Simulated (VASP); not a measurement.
Wanted: the native input for a VASP 6.6.1 run.

```
Task                   : single point
Functional             : PBE
Potentials or basis    : VASP PAW PBE potentials, release 64 (Cd, Na_pv, W_sv)
Cutoff                 : 520 eV
k mesh                 : 3 × 3 × 2
Occupations            : gaussian, width 0.1 eV
Spin                   : no spin polarisation
Dipole correction      : no
Further INCAR settings : ALGO = Fast; EDIFF = 1e-06; NBANDS = 78
```

The structure of Na3Cd8W (a cell with a defect) lies in POSCAR:

```
Na3Cd8W
1.0
   -4.1209890000     -0.0099260000      4.1066030000
    4.1139270000     -0.0061970000      4.0995410000
    0.0037290000      8.2162200000     -0.0161230000
Cd Na W
8 3 1
Direct
    0.0312650494      0.2588484564      0.5972837169
    0.5121911355      0.7475266252      0.1461701892
    0.2445733911      0.4907081570      0.8634268014
    0.7627176022      0.0205759537      0.3826433864
    0.2546686034     -0.0193943939      0.3613929098
    0.7005459271      0.5192223259      0.8558096350
    0.0307315124      0.7101929503      0.6463585574
    0.4780276119      0.2456420198      0.1577347181
    0.0003388892      1.0255474407      0.9804914768
   -0.0179194164      0.5167213747      0.3044428282
    0.5573347135      0.0885208279      0.7267363420
    0.4908630453      0.5010274947      0.4861012940
```

The cell was built by a generator and needn't be a form met in nature.

The input as run:

INCAR

```
SYSTEM = Na3Cd8W
PREC = Accurate ; ENCUT = 520
EDIFF = 1E-6 ; ISMEAR = 0
SIGMA = 0.1 ; LREAL = .False.
LASPH = .True. ; NELM = 100
ALGO = Fast ; ISIF = 2
LWAVE = .False. ; LCHARG = .False.
GGA = PE ; NBANDS = 78
```

KPOINTS

```
regular mesh
0
Gamma
  3 3 2
  0 0 0
```

Potentials or basis: VASP PAW PBE potentials, release 64 (Cd, Na_pv, W_sv).

The run is started by

```bash
$ cat potpaw_PBE.64/Cd/POTCAR potpaw_PBE.64/Na_pv/POTCAR potpaw_PBE.64/W_sv/POTCAR > POTCAR
$ mpirun -np 1 vasp_std > vasp.out
```

Results of the run:

```
Pressure               : 2.8 GPa
Largest force          : 2.882 eV/Å
Band gap on the k mesh : none (metal or under the smearing width)
```

Caveat: the k mesh is coarse (spacing up to 0.38 Å⁻¹), so the values aren't converged.

Wall time 2.6 min on 1 thread of Intel(R) Xeon(R) 6975P-C (Granite Rapids), on a shared host, peak memory 0.48 GiB.
